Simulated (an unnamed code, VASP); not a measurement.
**AlGaN2: VASP beside the unnamed code**

Wanted: the spread between two codes on one cell, functional and k mesh. The cell is generated by rule, not measured, and may not be a known phase. The cell is taken from a series of runs on this material, whose earlier steps may have relaxed, scaled, displaced or heated it; both programs get it as it stands.

Program: the unnamed code. Level of theory: plane waves, with VASP 6.6.1 beside it; LDA. Results are calculated unless marked as measured.

The structure was built from a prototype and need not be the compound's stable phase.

**1. Set-up**

It takes space group P-4m2 (No. 115, tetragonal). Conventional cell: a = 3.113 Å, b = 3.113 Å, c = 26.347 Å, α = 90.00°, β = 90.00°, γ = 90.00°. Nearest to Ga lie 4 N at 1.92 to 1.93 Å. Nearest to Ga lie 4 N at 1.92 Å. Nearest to N lie 4 Ga at 1.92 Å. Nearest to N lie 4 Ga at 1.92 Å. Farther neighbours and most contacts between anions are not listed.

Coordinates:

```xyz
24
Lattice="3.1131 0.0000 0.0000 0.0000 3.1131 0.0000 0.0000 0.0000 26.3470" Properties=species:S:1:pos:R:3 pbc="T T T"
Ga    0.0000    0.0000   26.1945
Ga    1.5566    1.5566    2.1051
Ga    0.0000    0.0000    4.3610
Ga    1.5566    1.5566    6.6169
Ga    0.0000    0.0000    8.8728
Ga    1.5566    1.5566   11.1304
N     1.5566    0.0000    0.9775
N     0.0000    1.5566    3.2330
N     1.5566    0.0000    5.4890
N     0.0000    1.5566    7.7449
N     1.5566    0.0000   10.0004
N     0.0000    1.5566   12.2683
N     1.5566    0.0000   14.3897
N     0.0000    1.5566   16.5261
N     1.5566    0.0000   18.6624
N     0.0000    1.5566   20.7988
N     1.5566    0.0000   22.9352
N     0.0000    1.5566   25.0566
Al    0.0000    0.0000   13.3238
Al    1.5566    1.5566   15.4579
Al    0.0000    0.0000   17.5943
Al    1.5566    1.5566   19.7306
Al    0.0000    0.0000   21.8670
Al    1.5566    1.5566   24.0011
```

**2. VASP: relaxation of cell and atoms, LDA**

The relaxed volume is the usual yardstick between codes: in a stiff, nearly cubic crystal its relative difference is about their pressure difference at one cell divided by the bulk modulus.

Lines of VASP's logs that name or quote its potential files are left out.

INCAR reads:

```
SYSTEM = AlGaN2
PREC = Accurate
ENCUT = 600
EDIFF = 1E-07
NELM = 120
ISMEAR = 0
SIGMA = 0.01
LREAL = .FALSE.
ALGO = Normal
GGA = CA
NBANDS = 102
LORBIT = 11
LWAVE = .FALSE.
LCHARG = .FALSE.
ISIF = 3
IBRION = 2
NSW = 80
EDIFFG = -0.005
LASPH = .TRUE.
GGA_COMPAT = .FALSE.
NELMIN = 4
EFERMI = MIDGAP
KPAR = 4
```

POSCAR reads:

```
AlGaN2
1.0
    3.1131300000      0.0000000000      0.0000000000
    0.0000000000      3.1131300000      0.0000000000
    0.0000000000      0.0000000000     26.3469630000
Ga N Al
6 12 6
Direct
    0.0000000000      0.0000000000      0.9942119325
    0.5000000000      0.5000000000      0.0798990760
    0.0000000000      0.0000000000      0.1655212026
    0.5000000000      0.5000000000      0.2511454926
    0.0000000000      0.0000000000      0.3367675811
    0.5000000000      0.5000000000      0.4224547247
    0.5000000000      0.0000000000      0.0371007846
    0.0000000000      0.5000000000      0.1227084883
    0.5000000000      0.0000000000      0.2083333476
    0.0000000000      0.5000000000      0.2939581689
    0.5000000000      0.0000000000      0.3795658725
    0.0000000000      0.5000000000      0.4656439530
    0.5000000000      0.0000000000      0.5461615443
    0.0000000000      0.5000000000      0.6272486131
    0.5000000000      0.0000000000      0.7083333286
    0.0000000000      0.5000000000      0.7894180821
    0.5000000000      0.0000000000      0.8705051129
    0.0000000000      0.5000000000      0.9510227422
    0.0000000000      0.0000000000      0.5057053445
    0.5000000000      0.5000000000      0.5867049269
    0.0000000000      0.0000000000      0.6677904774
    0.5000000000      0.5000000000      0.7488762177
    0.0000000000      0.0000000000      0.8299617303
    0.5000000000      0.5000000000      0.9109613506
```

KPOINTS reads:

```
Automatic mesh
0
Gamma
8 8 1
0 0 0
```

The projector-augmented-wave data sets are Ga_d, N and Al (LDA family, release 64).

Command:

```sh
$ mpirun -np 4 vasp_std
```

Numbers of over 12 decimals in the logs are rounded to 6 here.

Log:

```text
[banner, memory and clock lines left out]
running    4 mpi-ranks, on    1 nodes
 distrk:  each k-point on    1 cores,    4 groups
 distr:  one band on    1 cores,    1 groups

 POSCAR found type information on POSCAR GaN Al
 POSCAR found :  3 types and      24 ions
|                                                                             |
|               ----> ADVICE to this user running VASP <----                  |
|                                                                             |
|     You have a (more or less) 'large supercell' and for larger cells it     |
|     might be more efficient to use real-space projection operators.         |
|     Therefore, try LREAL= Auto in the INCAR file.                           |
|     Mind: For very accurate calculation, you might also keep the            |
|     reciprocal projection scheme (i.e. LREAL=.FALSE.).                      |
|                                                                             |

 LDA part: xc-table for (Slater(with rela. corr.)+CA(PZ))
 , standard interpolation
 POSCAR, INCAR and KPOINTS ok, starting setup
 FFT: planning ... GRIDC
 FFT: planning ... GRID_SOFT
 FFT: planning ... GRID
 WAVECAR not read
 entering main loop
       N       E                     dE             d eps       ncg     rms          rms(c)
DAV:   1     0.224832701305E+04    0.22483E+04   -0.67997E+04  3618   0.256E+03
DAV:   2     0.447600560938E+03   -0.18007E+04   -0.16424E+04  3060   0.793E+02
DAV:   3    -0.144227642855E+03   -0.59183E+03   -0.55271E+03  3866   0.272E+02
DAV:   4    -0.205840546940E+03   -0.61613E+02   -0.60505E+02  3684   0.957E+01
DAV:   5    -0.209813042507E+03   -0.39725E+01   -0.39546E+01  4472   0.252E+01    0.283E+01
DAV:   6    -0.181645902502E+03    0.28167E+02   -0.94083E+01  5040   0.562E+01    0.873E+00
DAV:   7    -0.182221875479E+03   -0.57597E+00   -0.12884E+01  3784   0.118E+01    0.665E+00
DAV:   8    -0.181934959496E+03    0.28692E+00   -0.16421E+00  4504   0.916E+00    0.186E+00
DAV:   9    -0.181841933963E+03    0.93026E-01   -0.40981E-01  5084   0.667E+00    0.593E-01
DAV:  10    -0.181845789472E+03   -0.38555E-02   -0.64573E-02  3752   0.138E+00    0.254E-01
DAV:  11    -0.181846425934E+03   -0.63646E-03   -0.13463E-02  4608   0.130E+00    0.116E-01
DAV:  12    -0.181846249218E+03    0.17672E-03   -0.24572E-03  4488   0.618E-01    0.652E-02
DAV:  13    -0.181846344097E+03   -0.94879E-04   -0.12619E-03  4244   0.189E-01    0.311E-02
DAV:  14    -0.181846343357E+03    0.73987E-06   -0.94326E-05  4312   0.218E-01    0.218E-02
DAV:  15    -0.181846340271E+03    0.30853E-05   -0.20828E-05  4804   0.103E-01    0.914E-03
DAV:  16    -0.181846340788E+03   -0.51625E-06   -0.28260E-05  4368   0.314E-02    0.245E-03
DAV:  17    -0.181846341040E+03   -0.25209E-06   -0.30341E-06  3836   0.956E-03    0.300E-03
DAV:  18    -0.181846341032E+03    0.77052E-08   -0.15744E-07  2266   0.599E-03
   1 F= -.18184634E+03 E0= -.18184634E+03  d E =-.181846E+03
[... from here on, the cycles between the ionic steps are left out ...]
   2 F= -.18184649E+03 E0= -.18184649E+03  d E =-.153009E-03
   3 F= -.18184894E+03 E0= -.18184894E+03  d E =-.259439E-02
   4 F= -.18184893E+03 E0= -.18184893E+03  d E =-.259363E-02
   5 F= -.18184896E+03 E0= -.18184896E+03  d E =-.256522E-04
   6 F= -.18184899E+03 E0= -.18184899E+03  d E =-.540213E-04
   7 F= -.18184901E+03 E0= -.18184901E+03  d E =-.223242E-04
   8 F= -.18184903E+03 E0= -.18184903E+03  d E =-.421306E-04
   9 F= -.18184904E+03 E0= -.18184904E+03  d E =-.127268E-04
  10 F= -.18184906E+03 E0= -.18184906E+03  d E =-.335577E-04
  11 F= -.18184907E+03 E0= -.18184907E+03  d E =-.347520E-04
  12 F= -.18184909E+03 E0= -.18184909E+03  d E =-.205505E-04
  13 F= -.18184911E+03 E0= -.18184911E+03  d E =-.490607E-04
 curvature:  -4.75 expect dE=-0.930E-04 dE for cont linesearch -0.219E-06
 trial: gam= 0.33094 g(F)=  0.193E-04 g(S)=  0.318E-06 ort = 0.338E-05 (trialstep = 0.713E+00)
 search vector abs. value=  0.489E-04
 bond charge predicted
       N       E                     dE             d eps       ncg     rms          rms(c)
DAV:   1    -0.181849112209E+03    0.23745E-05   -0.26661E-03  3182   0.189E-01    0.103E-02
DAV:   2    -0.181849121083E+03   -0.88740E-05   -0.10702E-04  3994   0.570E-02    0.545E-03
DAV:   3    -0.181849121142E+03   -0.58753E-07   -0.92465E-06  4066   0.188E-02    0.329E-03
DAV:   4    -0.181849120891E+03    0.25031E-06   -0.13607E-06  4258   0.198E-02    0.123E-03
DAV:   5    -0.181849120901E+03   -0.91604E-08   -0.70916E-07  3732   0.777E-03
  14 F= -.18184912E+03 E0= -.18184912E+03  d E =-.627179E-05
 trial-energy change:   -0.000006  1 .order   -0.000006   -0.000015    0.000002
 step:   0.6362(harm=  0.6362)  dis= 0.00038  next Energy=  -181.849121 (dE=-0.658E-05)
 reached required accuracy - stopping structural energy minimisation
```

OUTCAR, selected parts (step 2):

```text
ion  position               nearest neighbor table
   1  0.000  0.000  0.994-   7 1.92   7 1.92  18 1.93  18 1.93  24 3.11  24 3.11  24 3.11  24 3.11

  LATTYP: Found a simple tetragonal cell.
 ALAT       =     3.1131300000
 C/A-ratio  =     8.4631746827

 Subroutine GETGRP returns: Found  8 space group operations
 (whereof  4 operations were pure point group operations)

The static configuration has the point symmetry C_2v.
 The point group associated with its full space group is D_2d.

 Found     15 irreducible k-points:

   k-points           NKPTS =     15   k-points in BZ     NKDIM =     15   number of bands    NBANDS=    102

   dimension x,y,z NGX =    28 NGY =   28 NGZ =  210
   dimension x,y,z NGXF=    56 NGYF=   56 NGZF=  420

   ENCUT  =  600.0 eV  44.10 Ry    6.64 a.u.   6.22  6.22 52.62*2*pi/ulx,y,z

   NELECT =     156.0000    total number of electrons

 k-points in reciprocal lattice and weights: Automatic mesh
   0.00000000  0.00000000  0.00000000       0.016
   0.12500000  0.00000000  0.00000000       0.062
   0.25000000  0.00000000  0.00000000       0.062
   0.37500000  0.00000000  0.00000000       0.062
   0.50000000  0.00000000  0.00000000       0.031
   0.12500000  0.12500000  0.00000000       0.062
   0.25000000  0.12500000  0.00000000       0.125
   0.37500000  0.12500000  0.00000000       0.125
   0.50000000  0.12500000  0.00000000       0.062
[...]
0.50000000  0.37500000  0.00000000       0.062
   0.50000000  0.50000000  0.00000000       0.016

 average (electrostatic) potential at core
       1 -63.8126       2 -63.7799       3 -63.7801       4 -63.7801       5 -63.7799
       6 -63.8126       7 -61.0553       8 -61.0513       9 -61.0514      10 -61.0514
      11 -61.0553      12 -60.7218      13 -60.4007      14 -60.4047      15 -60.4051
      16 -60.4048      17 -60.4007      18 -60.7218      19 -70.3648      20 -70.4031
      21 -70.4035      22 -70.4035      23 -70.4032      24 -70.3648

 E-fermi :   7.1464

 k-point     1 :       0.0000    0.0000    0.0000
  band No.  band energies     occupation
    ...
     74       5.5767      2.00000
     75       5.5767      2.00000
     76       5.6999      2.00000
     77       5.9218      2.00000
     78       5.9218      2.00000
     79       8.3709      0.00000
     80       8.5997      0.00000
     81       9.1541      0.00000
     82       9.2759      0.00000
     83       9.4956      0.00000
    ...

 k-point     2 :       0.1250    0.0000    0.0000
  band No.  band energies     occupation
    ...
     74       5.3096      2.00000
     75       5.5680      2.00000
     76       5.5770      2.00000
     77       5.6569      2.00000
     78       5.8883      2.00000
     79       9.0792      0.00000
     80       9.1834      0.00000
     81       9.6396      0.00000
     82       9.7741      0.00000
     83      10.1024      0.00000
    ...

 k-point     3 :       0.2500    0.0000    0.0000
  band No.  band energies     occupation
    ...
     74       5.1924      2.00000
     75       5.2257      2.00000
     76       5.2442      2.00000
     77       5.5117      2.00000
     78       5.7603      2.00000
     79      10.1829      0.00000
     80      10.3042      0.00000
     81      10.3913      0.00000
     82      10.7701      0.00000
     83      10.9026      0.00000
    ...

  Total        0.0153813      0.0153813      0.0140563      0.0000000      0.0000000      0.0000000
  in kB        0.0961404      0.0961404      0.0878586      0.0000000      0.0000000      0.0000000
  external PRESSURE =       0.0933798 kB  Pullay stress =       0.0000000 kB

  energy-cutoff  :      600.00
  volume of cell :      256.33
      direct lattice vectors                 reciprocal lattice vectors
     3.117161452  0.000000000  0.000000000     0.320804686  0.000000000  0.000000000
     0.000000000  3.117161452  0.000000000     0.000000000  0.320804686  0.000000000
     0.000000000  0.000000000 26.380271759     0.000000000  0.000000000  0.037907115

 POSITION                                       TOTAL-FORCE (eV/Angst)
 -----------------------------------------------------------------------------------
      0.00000      0.00000     26.22242         0.000000      0.000000     -0.000663
      1.55858      1.55858      2.10468         0.000000      0.000000     -0.000958
      0.00000      0.00000      4.36543         0.000000      0.000000      0.001578
      1.55858      1.55858      6.62636         0.000000      0.000000     -0.001578
      0.00000      0.00000      8.88710         0.000000      0.000000      0.000958
      1.55858      1.55858     11.14963         0.000000      0.000000      0.000663
      1.55858      0.00000      0.97459         0.000000      0.000000     -0.000382
      0.00000      1.55858      3.23500         0.000000      0.000000      0.000203
      1.55858      0.00000      5.49589         0.000000      0.000000      0.000000
      0.00000      1.55858      7.75678         0.000000      0.000000     -0.000203
      1.55858      0.00000     10.01719         0.000000      0.000000      0.000382
      0.00000      1.55858     12.29026         0.000000      0.000000     -0.001559
      1.55858      0.00000     14.41201         0.000000      0.000000      0.000382
      0.00000      1.55858     16.54895         0.000000      0.000000      0.002130
      1.55858      0.00000     18.68603         0.000000      0.000000      0.000000
      0.00000      1.55858     20.82310         0.000000      0.000000     -0.002130
      1.55858      0.00000     22.96004         0.000000      0.000000     -0.000382
      0.00000      1.55858     25.08179         0.000000      0.000000      0.001559
      0.00000      0.00000     13.34586         0.000000      0.000000      0.000678
      1.55858      1.55858     15.48050         0.000000      0.000000      0.000261
      0.00000      0.00000     17.61753         0.000000      0.000000     -0.001366
      1.55858      1.55858     19.75452         0.000000      0.000000      0.001366
      0.00000      0.00000     21.89155         0.000000      0.000000     -0.000261
      1.55858      1.55858     24.02619         0.000000      0.000000     -0.000678
 -----------------------------------------------------------------------------------
    total drift:                                0.000000      0.000000     -0.001592

  FREE ENERGIE OF THE ION-ELECTRON SYSTEM (eV)
  ---------------------------------------------------
  free  energy   TOTEN  =      -181.8491209005 eV

  energy  without entropy=     -181.8491209005  energy(sigma->0) =     -181.84912090

 reached required accuracy - stopping structural energy minimisation

 total charge
# of ion       s       p       d       tot
------------------------------------------
    1        0.803   0.957  10.199  11.960
    2        0.806   0.960  10.202  11.968
    3        0.806   0.960  10.202  11.968
    4        0.806   0.960  10.202  11.968
    5        0.806   0.960  10.202  11.968
    6        0.803   0.957  10.199  11.960
    7        1.206   2.515   0.000   3.721
    8        1.206   2.515   0.000   3.722
    9        1.206   2.515   0.000   3.722
   10        1.206   2.515   0.000   3.722
   11        1.206   2.515   0.000   3.721
   12        1.208   2.563   0.000   3.771
   13        1.208   2.609   0.000   3.817
   14        1.208   2.608   0.000   3.816
   15        1.208   2.608   0.000   3.816
   16        1.208   2.608   0.000   3.816
   17        1.208   2.609   0.000   3.817
   18        1.208   2.563   0.000   3.771
   19        0.379   0.460   0.000   0.840
   20        0.377   0.458   0.000   0.835
   21        0.377   0.458   0.000   0.835
   22        0.377   0.458   0.000   0.835
   23        0.377   0.458   0.000   0.835
   24        0.379   0.460   0.000   0.840
--------------------------------------------------
tot         21.584  39.251  61.206 122.041

[... 3 further parts left out ...]
```

CONTCAR:

```
AlGaN2
   1.00000000000000
     3.1171614519935873    0.0000000000000000    0.0000000000000000
     0.0000000000000000    3.1171614519935873    0.0000000000000000
     0.0000000000000000    0.0000000000000000   26.3802717590667584
  Ga              N               Al
     6    12     6
Direct
     0.0000000000000000    0.0000000000000000    0.9940162683749921
     0.5000000000000000    0.5000000000000000    0.0797821699123609
     0.0000000000000000    0.0000000000000000    0.1654806705399617
     0.5000000000000000    0.5000000000000000    0.2511860246600383
     0.0000000000000000    0.0000000000000000    0.3368844871876341
     0.5000000000000000    0.5000000000000000    0.4226503888250120
     0.5000000000000000    0.0000000000000000    0.0369440496544285
     0.0000000000000000    0.5000000000000000    0.1226294410371038
     0.5000000000000000    0.0000000000000000    0.2083333476000035
     0.0000000000000000    0.5000000000000000    0.2940372161628930
     0.5000000000000000    0.0000000000000000    0.3797226074455737
     0.0000000000000000    0.5000000000000000    0.4658882696631378
     0.5000000000000000    0.0000000000000000    0.5463177933558718
     0.0000000000000000    0.5000000000000000    0.6273229849125221
     0.5000000000000000    0.0000000000000000    0.7083333285999984
     0.0000000000000000    0.5000000000000000    0.7893437102874779
     0.5000000000000000    0.0000000000000000    0.8703488638441250
     0.0000000000000000    0.5000000000000000    0.9507784255368619
     0.0000000000000000    0.0000000000000000    0.5059031140399610
     0.5000000000000000    0.5000000000000000    0.5868210065278433
     0.0000000000000000    0.0000000000000000    0.6678297185598669
     0.5000000000000000    0.5000000000000000    0.7488369765401313
     0.0000000000000000    0.0000000000000000    0.8298456506721535
     0.5000000000000000    0.5000000000000000    0.9107635810600372
```

The run keeps the 8 symmetry operations of its start, so it cannot find a distortion of lower symmetry.

(Continued in part 2 of 2.)

[Lines on the potential files, build, host, timing and source positions are cut from VASP's logs without a mark.]

[Logs are printed without paths, hosts, clocks, repeated set-up lines and the standing remarks that a program may print on its own settings, such as how far it seeks lower states.]

[Hosts, paths, dates, database ids (printed as entryN), source tags and the programs' standing remarks are cut or masked in the printed files.]

[VASP runs that did not converge can be left out without a line of their own.]
